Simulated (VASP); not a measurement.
VASP runs on CsPbI$_{3}$ (space group Pm-3m) share one base input (PBE GGA, plane waves, VASP's PBE PAW potentials (set 64)) and change the settings named in each case.

**KPOINTS**
```
Automatic mesh
0
Gamma
4 4 4
0 0 0
```

### INCAR
```
SYSTEM = CsPbI3
PREC = Accurate; ENCUT = 300; LREAL = F
LASPH = T
EDIFF = 1E-6; NELM = 100; ALGO = Normal
LMAXMIX = 4
ISMEAR = 0; SIGMA = 0.01
GGA = PE
ISIF = 2
LWAVE = F; LCHARG = F
```

POSCAR:
```
CsPbI3
6.3793070
  1.0000000000   0.0000000000   0.0000000000
  0.0000000000   1.0000000000   0.0000000000
  0.0000000000   0.0000000000   1.0000000000
Cs Pb I
1 1 3
Cart
  0.5000000000   0.5000000000   0.5000000000
  0.0000000000   0.0000000000   0.0000000000
  0.0000000000   0.0000000000   0.5000000000
  0.5000000000   0.0000000000   0.0000000000
  0.0000000000   0.5000000000   0.0000000000
```

POTCAR, in this order: Cs_sv Pb_d I (PBE.64 set). Program: vasp_std.

```json
[
 {"change": "base run", "E(σ→0) (eV/atom)": "-2.8049", "pressure (GPa)": "0.10", "gap on the mesh (eV)": "1.46"},
 {"change": "IVDW = 10", "E(σ→0) (eV/atom)": "-3.2692", "pressure (GPa)": "-2.44", "gap on the mesh (eV)": "1.46"},
 {"change": "GGA = RE, IVDW = 10", "E(σ→0) (eV/atom)": "-3.3768", "pressure (GPa)": "-3.35", "gap on the mesh (eV)": "1.51"},
 {"change": "IVDW = 11", "E(σ→0) (eV/atom)": "-3.0453", "pressure (GPa)": "-0.58", "gap on the mesh (eV)": "1.46"},
 {"change": "GGA = RP, IVDW = 11", "E(σ→0) (eV/atom)": "-2.9399", "pressure (GPa)": "-0.10", "gap on the mesh (eV)": "1.53"},
 {"change": "IVDW = 12", "E(σ→0) (eV/atom)": "-3.0423", "pressure (GPa)": "-0.65", "gap on the mesh (eV)": "1.46"},
 {"change": "IVDW = 13", "E(σ→0) (eV/atom)": "-3.0535", "pressure (GPa)": "-0.66", "gap on the mesh (eV)": "1.46"},
 {"change": "GGA = RE, IVDW = 13", "E(σ→0) (eV/atom)": "-2.9661", "pressure (GPa)": "-0.26", "gap on the mesh (eV)": "1.51"}
]
```
 Energies of different potentials or functionals have different zeros.  Unless said otherwise, spin-orbit coupling is left out, though it shifts the bands of the heavy elements here. At 300 eV the pressure can carry a Pulay error.

Left out are runs that ran out of time, are held back, or changed the cell or the kind of run, fixed moments of cells without a moment, rows past the twelfth, gaps on odd meshes, pressures of charged cells and columns that move by less than the noise.

The structure comes from a computed database's CsPbI3 entry; how it stands against other phases isn't given here. The cell was not relaxed at this level, its lattice was scaled by up to 2.5 %.
